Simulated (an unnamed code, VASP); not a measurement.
# Zr2CSO (Zr2COS MXene monolayer): VASP beside the unnamed code

Wanted: the spread between two codes on one cell, functional and k mesh. The cell is taken from a series of runs on this material, whose earlier steps may have relaxed, scaled, displaced or heated it; both programs get it as it stands.

Program: the unnamed code. Level of theory: plane waves, with VASP 6.6.1 beside it; PBE, spin-orbit coupling. Results are calculated unless marked as measured.

### 1. Set-up

The cell holds 5 atoms: 1 S, 2 Zr, 1 C and 1 O. Its edges and angles: a = 3.362 Å, b = 3.362 Å, c = 23.224 Å, α = 90.0°, β = 90.0°, γ = 120.0°. Vacuum lies along c.

### 2. The unnamed code: single point, PBE, spin-orbit coupling

The unnamed code runs on its PAW fully relativistic soft_1 files.

With cell and atoms fixed, the geometry can't cause a difference; cores, projectors, grids and the points listed under the comparison can.

input.yaml

```yaml
crystal:
  lattice:
    - [3.3616405586, 0.0, 0.0]
    - [-1.6808202793, 2.9112661222, 0.0]
    - [0.0, 0.0, 23.2239885157]
  atoms:
    - { symbol: S, position: [0.3333333333, 0.6666666667, 0.3875303329] }
    - { symbol: Zr, position: [0.6666666667, 0.3333333333, 0.4565851176] }
    - { symbol: C, position: [0.0, 0.0, 0.5138796611] }
    - { symbol: Zr, position: [0.3333333333, 0.6666666667, 0.5741454658] }
    - { symbol: O, position: [0.6666666667, 0.3333333333, 0.6124696671] }
kpoints:
  mp_grid: { grid: [12, 12, 1] }
  band_path:
    path: [[0, 0, 0], [0.5, 0, 0], [0.33333333, 0.33333333, 0], [0, 0, 0]]
    npoints: 16
hamiltonian:
  xc: pbe
  pseudopotentials: { kind: paw_fr, paw: { folder: soft_1 } }
magnetization:
  noncollinear: true
  spin_orbit: true
scf:
  occupations: { method: fermi_dirac, width: 0.05 }
  convergence: { dr2_threshold: 1.0e-09 }
efield:
  axis: 3
  dipole_correction: true
  ramp_position: 0.97
  ramp_width: 0.06
  amplitude: 0
output:
  write_potential: true
  write_density: true
  volumetric_format: npy
```

Started as:

```
$ dft run input.yaml --threads 4 --pin off --max-ram 6144MiB --backend cpu --events-out ev --progress --plain --runs-dir out
```

Numbers of over 12 decimals in the logs are rounded to 6 here.

The program printed:

```text
Engine: dft, aarch64-unknown-linux-gnu
Pseudopotentials: kind: paw_fr
Pseudopotential: S, paw, valence charge 6, recommended cutoff 420 eV (normal), soft_1/S.paw
Pseudopotential: Zr, paw, valence charge 12, recommended cutoff 420 eV (normal), soft_1/Zr.paw
Pseudopotential: C, paw, valence charge 4, recommended cutoff 420 eV (normal), soft_1/C.paw
Pseudopotential: O, paw, valence charge 6, recommended cutoff 420 eV (normal), soft_1/O.paw
Functional definition: PBE
  parameter kappa = 0.804
  parameter beta = 0.066725
  exchange = pbe_x(kappa = kappa, mu = beta*pi^2/3)
  correlation = pbe_c(beta = beta)
non-collinear run that drives no moment, with spin-orbit: no starting moment large enough to seed its density (crystal.atoms[].spin), no starting occupations that ask for one, no magnetisation constraint and no magnetic field, so the semilocal B_xc is pinned to zero
Crystal: 5 atoms, lattice volume = 227.285 Å³
Basis set: ecut = 420 eV, 4517 PW (Γ)
Bands: 50, of which v1, the nominal top of the filled ones, is band 40 counted from 1 (39 counted from 0)
Symmetry: 6 space group operations + 6 with time reversal
Space group: P3m1 (ITA 156), of the structure as read, at distance tolerance 6.1e-5 Å
k-points: 19 of 144 (time reversal used)
Projection manifold: j_resolved (fully-relativistic pseudo-atomic orbitals)
Non-local potential: S, projectors of the file, resolved by j, l = 0: 2, l = 1: 4, l = 2: 2
Non-local potential: Zr, projectors of the file, resolved by j, l = 0: 3, l = 1: 4, l = 2: 4, l = 3: 2
Non-local potential: C, projectors of the file, resolved by j, l = 0: 2, l = 1: 4, l = 2: 2
Non-local potential: O, projectors of the file, resolved by j, l = 0: 2, l = 1: 4, l = 2: 2
PAW form: soft (Blöchl's): semilocal exchange-correlation on the pseudo side does not see the compensation charge
PAW one-centre angular grid: S, 110 points (default); XC on 64 Gauss nodes
PAW one-centre angular grid: Zr, 590 points (default); XC on 64 Gauss nodes
PAW one-centre angular grid: C, 110 points (default); XC on 64 Gauss nodes
PAW one-centre angular grid: O, 110 points (default); XC on 64 Gauss nodes
Initial density: superposition of atomic densities (neutral atoms: chi_scale 0, normalization atom)
Initial wavefunctions: pseudopotential atomic-orbital guess
Functional: x = pbe(κ = 0.804, μ = 0.219515), c = pbe(β = 0.066725)
SCF iter   1: F=—  HF=-10100.703122 eV  |F-HF|=—  |Δ(HF+E_count)|=         —  Δρ=7.69e-2  dr2=2.00e1  dr2_m=0.00e0 (ungated)  ethr=3.10e-3  |M|=0.00e0 ∫|m|=0.00e0 μB  |m|>n=0.0e0 m-floor=0.0e0 τ_xc=0.0e0  β_m=0.30  p=-0.000 e·Å  D=-1.51e-7 V/Å  ΔV_dip=0.00 eV  dr2_dipole=4.27e-2  V_vac-E_F(+/−)=8.54/8.54 eV  ⟨swp⟩=9.2  Hψ=5712  notcnv=0  defer=7
efield: sawtooth ramp at fractional position 0.9700 (set: `efield.ramp_position`, or a place that a band, a saddle search or an elastic batch's reference lends), width 0.0600; the density the first Hamiltonian is built on has a dipole p = -0.000 e·Å; the dipole correction subtracts the counter field D = -1.51e-7 V/Å, which shifts the + side's vacuum level by +0.00 eV against the − side's; the planar-averaged density in the ramp window peaks in size at 3.6e-7 e/Å³
preconditioner: auto → none  [insulator: Δε(μ)=0.465 eV  Ē_g=9.607 eV  σ=0.050 eV  W_gap=0.98  n_scr=14 (ndim 8)  ℏωp=12.0 eV  f_vac=0.623  D(μ)=0.01/eV (n_scr^D=0)  ε∞_Penn≈2.6]
SCF iter   2: F=—  HF=-10096.387895 eV  |F-HF|=—  |Δ(HF+E_count)|=    4.32e0  Δρ=2.62e-2  dr2=4.86e0  dr2_m=0.00e0 (ungated)  ethr=3.10e-3  |M|=0.00e0 ∫|m|=0.00e0 μB  |m|>n=0.0e0 m-floor=0.0e0 τ_xc=0.0e0  β_m=0.63  p=-0.098 e·Å  D=-7.82e-2 V/Å  ΔV_dip=1.82 eV  dr2_dipole=1.18e0  V_vac-E_F(+/−)=6.80/4.99 eV  ⟨swp⟩=4.5  Hψ=2537  notcnv=0  defer=74
preconditioner: auto → LDOS  [insulator: Δε(μ)=0.164 eV  Ē_g=8.659 eV  σ=0.050 eV  W_gap=0.60  n_scr=14 (ndim 8)  ℏωp=12.1 eV  f_vac=0.631  D(μ)=0.23/eV (n_scr^D=2)  ε∞_Penn≈2.9  β→1.0]
spin=Noncollinear: LDOS preconditioning applied to the charge; magnetization (m_x, m_y, m_z) channels mix plain (no charge-response kernel on spin).
SCF iter   3: F=—  HF=-10096.557807 eV  |F-HF|=—  |Δ(HF+E_count)|=   1.70e-1  Δρ=2.35e-2  dr2=1.15e1  dr2_m=0.00e0 (ungated)  ethr=3.10e-3  |M|=0.00e0 ∫|m|=0.00e0 μB  |m|>n=0.0e0 m-floor=0.0e0 τ_xc=0.0e0  β_m=0.45  p=0.221 e·Å  D=1.76e-1 V/Å  ΔV_dip=-4.08 eV  dr2_dipole=3.29e0  V_vac-E_F(+/−)=3.73/7.81 eV  ⟨swp⟩=5.3  Hψ=2165  notcnv=0  defer=60  recentre
SCF iter   4: F=—  HF=-10095.915625 eV  |F-HF|=—  |Δ(HF+E_count)|=   6.42e-1  Δρ=1.21e-2  dr2=1.18e0  dr2_m=0.00e0 (ungated)  ethr=3.10e-3  |M|=0.00e0 ∫|m|=0.00e0 μB  |m|>n=0.0e0 m-floor=0.0e0 τ_xc=0.0e0  β_m=0.66  p=-0.009 e·Å  D=-7.51e-3 V/Å  ΔV_dip=0.17 eV  dr2_dipole=3.09e-1  V_vac-E_F(+/−)=5.81/5.64 eV  ⟨swp⟩=4.4  Hψ=1868  notcnv=0  defer=44
SCF iter   5: F=—  HF=-10095.810665 eV  |F-HF|=—  |Δ(HF+E_count)|=   1.05e-1  Δρ=4.20e-3  dr2=1.50e-1  dr2_m=0.00e0 (ungated)  ethr=2.94e-3  |M|=0.00e0 ∫|m|=0.00e0 μB  |m|>n=0.0e0 m-floor=0.0e0 τ_xc=0.0e0  β_m=0.51  p=0.064 e·Å  D=5.11e-2 V/Å  ΔV_dip=-1.19 eV  dr2_dipole=1.44e-2  V_vac-E_F(+/−)=5.06/6.24 eV  ⟨swp⟩=2.6  Hψ=1273  notcnv=0  defer=62
SCF iter   6: F=—  HF=-10095.788342 eV  |F-HF|=—  |Δ(HF+E_count)|=   2.23e-2  Δρ=7.71e-4  dr2=4.92e-3  dr2_m=0.00e0 (ungated)  ethr=3.75e-4  |M|=0.00e0 ∫|m|=0.00e0 μB  |m|>n=0.0e0 m-floor=0.0e0 τ_xc=0.0e0  β_m=0.59  p=0.076 e·Å  D=6.04e-2 V/Å  ΔV_dip=-1.40 eV  dr2_dipole=6.62e-4  V_vac-E_F(+/−)=4.76/6.16 eV  ⟨swp⟩=3.7  Hψ=1495  notcnv=0  defer=62
SCF iter   7: F=—  HF=-10095.787732 eV  |F-HF|=—  |Δ(HF+E_count)|=   6.11e-4  Δρ=2.48e-4  dr2=2.14e-4  dr2_m=0.00e0 (ungated)  ethr=1.23e-5  |M|=0.00e0 ∫|m|=0.00e0 μB  |m|>n=0.0e0 m-floor=0.0e0 τ_xc=0.0e0  β_m=0.60  p=0.077 e·Å  D=6.15e-2 V/Å  ΔV_dip=-1.43 eV  dr2_dipole=4.21e-5  V_vac-E_F(+/−)=4.71/6.14 eV  ⟨swp⟩=2.2  Hψ=1565  notcnv=0  defer=62
SCF iter   8: F=—  HF=-10095.787805 eV  |F-HF|=—  |Δ(HF+E_count)|=   7.39e-5  Δρ=9.19e-5  dr2=2.00e-5  dr2_m=0.00e0 (ungated)  ethr=5.36e-7  |M|=0.00e0 ∫|m|=0.00e0 μB  |m|>n=0.0e0 m-floor=0.0e0 τ_xc=0.0e0  β_m=0.66  p=0.078 e·Å  D=6.21e-2 V/Å  ΔV_dip=-1.44 eV  dr2_dipole=7.01e-9  V_vac-E_F(+/−)=4.70/6.14 eV  ⟨swp⟩=2.4  Hψ=1565  notcnv=0  defer=62
SCF iter   9: F=—  HF=-10095.787813 eV  |F-HF|=—  |Δ(HF+E_count)|=   7.35e-6  Δρ=2.52e-5  dr2=2.21e-6  dr2_m=0.00e0 (ungated)  ethr=5.01e-8  |M|=0.00e0 ∫|m|=0.00e0 μB  |m|>n=0.0e0 m-floor=0.0e0 τ_xc=0.0e0  β_m=0.65  p=0.078 e·Å  D=6.20e-2 V/Å  ΔV_dip=-1.44 eV  dr2_dipole=3.16e-7  V_vac-E_F(+/−)=4.70/6.14 eV  ⟨swp⟩=2.6  Hψ=1669  notcnv=0  defer=62
SCF iter  10: F=—  HF=-10095.787726 eV  |F-HF|=—  |Δ(HF+E_count)|=   8.63e-5  Δρ=6.18e-6  dr2=1.91e-7  dr2_m=0.00e0 (ungated)  ethr=5.52e-9  |M|=0.00e0 ∫|m|=0.00e0 μB  |m|>n=0.0e0 m-floor=0.0e0 τ_xc=0.0e0  β_m=0.63  p=0.078 e·Å  D=6.21e-2 V/Å  ΔV_dip=-1.44 eV  dr2_dipole=3.83e-8  V_vac-E_F(+/−)=4.70/6.14 eV  ⟨swp⟩=2.1  Hψ=1350  notcnv=0  defer=62
SCF iter  11: F=—  HF=-10095.787727 eV  |F-HF|=—  |Δ(HF+E_count)|=   4.17e-8  Δρ=1.79e-6  dr2=1.61e-8  dr2_m=0.00e0 (ungated)  ethr=4.79e-10  |M|=0.00e0 ∫|m|=0.00e0 μB  |m|>n=0.0e0 m-floor=0.0e0 τ_xc=0.0e0  β_m=0.63  p=0.078 e·Å  D=6.20e-2 V/Å  ΔV_dip=-1.44 eV  dr2_dipole=1.80e-9  V_vac-E_F(+/−)=4.70/6.14 eV  ⟨swp⟩=2.5  Hψ=1529  notcnv=0  defer=62
SCF iter  12: F=-10095.787727 eV  HF=-10095.787727 eV  |F-HF|=6.15e-10  |Δ(HF+E_count)|=   2.96e-9  Δρ=6.58e-7  dr2=7.77e-10  dr2_m=0.00e0 (ungated)  ethr=2.50e-12  |M|=0.00e0 ∫|m|=0.00e0 μB  |m|>n=0.0e0 m-floor=0.0e0 τ_xc=0.0e0  p=0.078 e·Å  D=6.20e-2 V/Å  ΔV_dip=-1.44 eV  dr2_dipole=3.00e-11  V_vac-E_F(+/−)=4.70/6.14 eV  ⟨swp⟩=14.5  Hψ=4673  notcnv=0
SCF 1 converged in 12 iterations: F = -10095.787727 eV  dr2 = 7.77e-10
  greatest PAW one-centre occupation: 0.997 electrons in one spin orbital (limit 2), on the Zr atom at site 1 (counted from 0), in its partial waves of l = 0
NSCF: frozen V_eff on 49 k-points
efield: sawtooth ramp at fractional position 0.9700 (kept from the solve that this one continues, or follows in the run), width 0.0600; the density the first Hamiltonian is built on has a dipole p = 0.078 e·Å; the dipole correction subtracts the counter field D = 6.20e-2 V/Å, which shifts the + side's vacuum level by -1.44 eV against the − side's; the planar-averaged density in the ramp window peaks in size at 5.8e-7 e/Å³
WARN: The output density's exchange-correlation potential varies sharply where the density is thin. Do not read a vacuum level from v_tot or v_xc, or from such a field of the output density. On a cell that repeats whose density bears no net charge and no dipole along the vacuum's axis use v_es (v_loc + v_h of the components); under efield.dipole_correction with no amplitude use v_es + v_field, which holds any externa [...]
SCF converged after 12 iterations
Magnetization: |M| = 0.0000 μB,  M = (+0.0000, +0.0000, +0.0000) μB
Absolute magnetization: 0.0000 μB (∫|m|)
  site 0: m = (+0.0000, +0.0000, +0.0000) μB, |m| = 0.0000 μB  (R = 1.04 Å)
  site 1: m = (+0.0000, +0.0000, +0.0000) μB, |m| = 0.0000 μB  (R = 0.97 Å)
  site 2: m = (+0.0000, +0.0000, +0.0000) μB, |m| = 0.0000 μB  (R = 0.97 Å)
  site 3: m = (+0.0000, +0.0000, +0.0000) μB, |m| = 0.0000 μB  (R = 0.88 Å)
  site 4: m = (+0.0000, +0.0000, +0.0000) μB, |m| = 0.0000 μB  (R = 0.88 Å)
Free energy (F): -10095.787727 eV
Harris-Foulkes:  -10095.787727 eV  (|F-HF|=6.15e-10)
Internal energy: -10095.782358 eV  (E = F + TS)
E sigma→0 (E₀):  -10095.785042 eV
Entropy (-TS):   -0.005368 eV (-1.074 meV/atom)
Fermi energy:    0.236738 eV
Dipole field:    D = 0.062019 V/Å  (p = 0.077899 e·Å, saw-weighted, corrected)
Work function:   Φ+ = 4.7025 eV   Φ− = 6.1428 eV
Levels:          The Fermi level and band energies are counted from a zero that moves with the ramp; work functions are not
--- Per-component energies (eV) ---
  E_band       = -646.648271
  E_kinetic    = 993.643219
  E_local      = -31739.042484  (includes V_loc(G=0)·N_el)
  E_nonlocal   = 255.430301
  E_hartree    = 15346.323705
  E_xc         = -519.624166
  E_vxc        = -601.085915  (∫ρ·V_xc dr)
  E_paw        = -6799.035465  (= ΣΔE_a)
  E_vpaw       = -247.633907  (= ΣTr[D̂ρ^β])
  E_aug_tail   = 0.000728  (compensation charges beyond the density's cutoff)
  E_efield     = 0.002416  (sawtooth field / dipole correction)
  E_vefield    = -0.606275  (∫n·V_field dr)
  E_ewald      = 12366.519388
  E_smearing   = -0.005368  (= −TS)
  E_closure    = -0.000000  (closes the sum)
  Σ components = -10095.787727   (vs F -10095.787727, Δ=0.00e0)
--- Band table (eV; the first three rows and the last of 19) ---
  k-point 0: bands = [... 36 lower, 0.4256, 0.4256, 0.4848, 0.4848, 1.5437, 1.5437, 1.5506, 1.5506, ... 6 higher]
  k-point 1: bands = [... 36 lower, -0.1740, -0.1297, 0.1227, 0.1337, 1.4344, 1.4590, 1.8987, 1.8991, ... 6 higher]
  k-point 2: bands = [... 36 lower, -0.5216, -0.4752, -0.3202, -0.3058, 1.0821, 1.0947, 2.3489, 2.3542, ... 6 higher]
  k-point 18: bands = [... 36 lower, -1.9708, -1.9462, -1.8682, -1.8328, 2.1352, 2.1649, 2.6382, 2.6390, ... 6 higher]
```

Run time: 45 s. Hardware: 4 threads of Arm Neoverse V1, shared host; peak memory 1.4 GiB.

(Continued in part 2 of 2.)

[Lines on the potential files, build, host, timing and source positions are cut from VASP's logs without a mark.]

[Logs are printed without paths, hosts, clocks, repeated set-up lines and the standing remarks that a program may print on its own settings, such as how far it seeks lower states.]

[Hosts, paths, dates, database ids (printed as entryN), source tags and the programs' standing remarks are cut or masked in the printed files.]

[VASP runs that did not converge can be left out without a line of their own.]
